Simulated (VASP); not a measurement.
```
Ni3Si
1.0
    3.51000     0.00000     0.00000
    0.00000     3.51000     0.00000
    0.00000     0.00000     3.51000
Si Ni
1 3
Direct
  0.03419   0.01425   0.00000
  0.00000   0.50000   0.50000
  0.50000   0.00000   0.50000
  0.50000   0.50000   0.00000
```

Method: PBE GGA, VASP's PBE PAW potentials (set 64) (plane waves; VASP). Settings: 400 eV cut-off, 7×7×7 Γ-centred mesh, first-order Methfessel-Paxton smearing of 0.10 eV, potentials Si Ni.

**Question.** The ions are relaxed. Give the cell that the relaxation ends in.

**Answer.** 
```
Ni3Si
1.0
    3.51000     0.00000     0.00000
    0.00000     3.51000     0.00000
    0.00000     0.00000     3.51000
Si Ni
1 3
Direct
  0.00878   0.00355   0.00000
  0.00848   0.50329   0.50000
  0.50837   0.00366   0.50000
  0.50855   0.50374   0.00000
```
Space group Pm-3m (221), at a tolerance of 0.03 Å.

**Question.** How much energy does the relaxation gain?

**Answer.** The energy (σ→0) changes by -11.0 meV/atom, in 5 ionic steps.

The compound is Ni3Si in the L1_2 structure. In the starting cell atoms are displaced from their ideal sites. This run relaxes the ions in a fixed cell. Symmetry was kept, so distortions that lower it aren't found. The run is not spin-polarised, so no magnetic state was tried.
